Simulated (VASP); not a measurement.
These are PBE GGA, VASP's PBE PAW potentials (set 64) (plane waves; VASP) values and carry that method's errors.

Input for VASP

**POSCAR**
```
Te
1
    4.7804600000     0.0000000000     0.0000000000
   -2.3902300000     4.1400000000     0.0000000000
    0.0000000000     0.0000000000    13.0201580000
Te
4
Direct
  0.0000000000   0.0000000000   0.2500000000
  0.0000000000   0.0000000000   0.7500000000
  0.3333330000   0.6666670000   0.2500000000
  0.6666670000   0.3333330000   0.7500000000
```

File KPOINTS:
```
Automatic mesh
0
Gamma
5 5 2
0 0 0
```

**INCAR**
```
SYSTEM = Te
PREC = Accurate
ENCUT = 520
EDIFF = 1E-6
NELM = 100
ALGO = Normal
LREAL = .FALSE.
LASPH = .TRUE.
ISMEAR = 0
SIGMA = 0.05
GGA = PE
LMAXMIX = 4
LWAVE = .FALSE.
LCHARG = .FALSE.
ISIF = 2
```

POTCAR, in this order: Te (PBE.64 set). Program: vasp_std.

This is a hypothetical graphite-type form of tellurium, with two flat honeycomb layers half of c apart, not the stable chain structure. It was run without spin polarization and at fixed geometry. Unless said otherwise, spin-orbit coupling is left out, though it shifts the bands of the heavy elements here.

Question: Estimate the energy per atom (σ→0), band gap (on the k-mesh).

Answer: 
```yaml
energy per atom (σ→0): -2.501 eV/atom
band gap (on the k-mesh): none (metal, semimetal or under 0.01 eV)
```

File OSZICAR:
```
...
DAV:   6    -0.100157204432E+02    0.17362E+00   -0.55786E-01   360   0.183E+00    0.113E+01
DAV:   7    -0.100139429644E+02    0.17775E-02   -0.26965E-02   440   0.970E-01    0.129E+00
DAV:   8    -0.100117770152E+02    0.21659E-02   -0.28511E-03   384   0.286E-01    0.107E-01
DAV:   9    -0.100118791146E+02   -0.10210E-03   -0.87102E-04   360   0.145E-01    0.126E-01
DAV:  10    -0.100117829352E+02    0.96179E-04   -0.11424E-04   408   0.564E-02    0.554E-02
DAV:  11    -0.100117779388E+02    0.49964E-05   -0.34631E-05   368   0.310E-02    0.482E-02
DAV:  12    -0.100117771503E+02    0.78850E-06   -0.16502E-06   320   0.791E-03
   1 F= -.10011777E+02 E0= -.10002141E+02  d E =-.192731E-01
```

The cell is a generated graphite-type structure, not a known phase of tellurium.
